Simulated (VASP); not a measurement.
All values below come from PBE GGA, VASP's PBE PAW potentials (set 64) (plane waves; VASP).

VASP ran on this input.

### INCAR
```
SYSTEM=FeS2
PREC=Accurate; ENCUT=300; LREAL=.FALSE.
LASPH=.TRUE.
EDIFF=1E-6; NELM=100; ALGO=Normal
LMAXMIX=4
ISMEAR=-1; SIGMA=0.01
GGA=PE
ISIF=2
LWAVE=.FALSE.; LCHARG=.FALSE.
```

**POSCAR**
```
FeS2
10.793060
  0.4100431203   0.0000000000   0.0000000000
  0.0000000000   0.5000000000   0.0000000000
  0.0000000000   0.0000000000   0.3129511001
Fe S
2 4
Cartesian
  0.2066096572   0.2391585000   0.1530459189
 -0.0079208030   0.0035470000  -0.0002663214
  0.1236895072   0.4386045000   0.1513850874
  0.2847077000   0.0637475000   0.1601486571
  0.3238061316   0.3140010000  -0.0018457856
  0.0942156078   0.1909410000   0.0069594066
```

### KPOINTS
```
Automatic mesh
0
gamma
 4 3 5
0 0 0
```

POTCAR, in this order: Fe S (PBE.64 set). Program: vasp_std.

What VASP printed:

### OSZICAR
```
       N       E                     dE             d eps       ncg     rms          rms(c)
DAV:   1     0.263235238881E+03    0.26324E+03   -0.12932E+04  1488   0.111E+03
DAV:   2    -0.280539236119E+01   -0.26604E+03   -0.26159E+03  1488   0.323E+02
DAV:   3    -0.375662271422E+02   -0.34761E+02   -0.34141E+02  2296   0.116E+02
DAV:   4    -0.388977571391E+02   -0.13315E+01   -0.13208E+01  1968   0.250E+01
DAV:   5    -0.389379925794E+02   -0.40235E-01   -0.40185E-01  2232   0.417E+00    0.284E+01
DAV:   6    -0.489496244673E+02   -0.10012E+02   -0.13665E+02  2264   0.139E+02    0.374E+01
DAV:   7    -0.351607671073E+02    0.13789E+02   -0.69789E+01  2272   0.142E+02    0.101E+01
DAV:   8    -0.364291624092E+02   -0.12684E+01   -0.13678E+01  2416   0.368E+01    0.109E+01
DAV:   9    -0.359405355415E+02    0.48863E+00   -0.12060E+01  2480   0.394E+01    0.697E+00
DAV:  10    -0.355921480767E+02    0.34839E+00   -0.24081E+00  2464   0.158E+01    0.170E+00
DAV:  11    -0.355849083840E+02    0.72397E-02   -0.10086E-01  2384   0.285E+00    0.687E-01
DAV:  12    -0.355860654264E+02   -0.11570E-02   -0.99617E-03  2304   0.892E-01    0.327E-01
DAV:  13    -0.355854967110E+02    0.56872E-03   -0.12336E-03  2336   0.347E-01    0.151E-01
DAV:  14    -0.355853869239E+02    0.10979E-03   -0.58669E-04  2464   0.201E-01    0.518E-02
DAV:  15    -0.355853928018E+02   -0.58780E-05   -0.23143E-05  1944   0.424E-02    0.260E-02
DAV:  16    -0.355853942051E+02   -0.14033E-05   -0.50352E-06  2056   0.201E-02    0.957E-03
DAV:  17    -0.355853946259E+02   -0.42080E-06   -0.43026E-07  1080   0.894E-03
   1 F= -.35585395E+02 E0= -.35585395E+02  d E =-.487056E-12
```

File OUTCAR:
```
------------------------ aborting loop because EDIFF is reached ----------------------------------------
  FORCE on cell =-STRESS in cart. coord.  units (eV):
  Direction    XX          YY          ZZ          XY          YZ          ZX
  --------------------------------------------------------------------------------------
  Total        1.7502083      2.1944444      1.9670163     -0.2481916      0.2207517      1.3829308
  in kB       34.7608614     43.5838274     39.0668829     -4.9293292      4.3843468     27.4663682
  external PRESSURE =      39.1371905 kB  Pullay stress =       0.0000000 kB
  volume of cell :       80.67
      direct lattice vectors                 reciprocal lattice vectors
     4.425620000  0.000000000  0.000000000     0.225957041  0.000000000  0.000000000
     0.000000000  5.396530000  0.000000000     0.000000000  0.185304260  0.000000000
     0.000000000  0.000000000  3.377700000     0.000000000  0.000000000  0.296059449
  FREE ENERGIE OF THE ION-ELECTRON SYSTEM (eV)
  ---------------------------------------------------
  free  energy   TOTEN  =       -35.5853946259 eV

  energy  without entropy=      -35.5853946259  energy(sigma->0) =      -35.58539463
```
(Selected blocks of OUTCAR.)

At this cut-off the stress carries a Pulay error, which pulls relaxed volumes low.

The structure comes from a computed database's FeS2 entry; how it stands against other phases isn't given here. The cell was not relaxed at this level, atoms are displaced from their ideal sites. The run is not spin-polarised, so no magnetic state was tried.
